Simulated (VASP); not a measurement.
Crystal: Cd2TeS.

```
CELL_PARAMETERS angstrom
4.40802 0.00000 0.00000
0.00000 4.40802 0.00000
0.00000 0.00000 6.18223
ATOMIC_POSITIONS crystal
S 0.00000 0.00000 0.00000
Cd 0.00000 0.50000 0.78002
Cd 0.50000 0.00000 0.21998
Te 0.50000 0.50000 0.50000
```

The cell was built by a generator and needn't be a form met in nature.

Base run:

| Property | Result |
| --- | --- |
| Program | VASP 6.6.1 |
| Functional | r2SCAN |
| Potentials or basis | VASP PAW PBE potentials, release 64 (S, Cd, Te) |
| Cutoff | 520 eV |
| k mesh | 4 × 4 × 4 |
| Occupations | gaussian, width 0.01 eV |
| Spin | no spin polarisation |

Its results: band gap on the k mesh 0.91 eV, direct; pressure 0.2 GPa; largest force 0.015 eV/Å.

Problem. The run is repeated on the same cell with these changes: functional from r2SCAN to PBE. What comes out?

Solution. Band gap on the k mesh 0.49 eV, direct; pressure 1.5 GPa; largest force 0.023 eV/Å.

r2SCAN gives the wider gap, since meta-GGAs in the generalised Kohn-Sham scheme recover part of the derivative discontinuity.

Caveats: spin-orbit coupling is left out, which moves the levels of the heavy elements; the PAW data sets were made with another functional, which shifts forces and pressure a little (some runs).

A k mesh can miss the band edges.

Not every run made on this cell is shown here.

Wall time of the runs with 4 atoms in the input: PBE single point, 33 s; r2SCAN single point, 1.9 min. They ran on one MPI rank of Intel Xeon 6975P-C (Granite Rapids). Launch command: `mpirun -np 1 vasp_std > vasp.out`. Each time covers all that its run computed. The hosts were shared, so the times are rough.
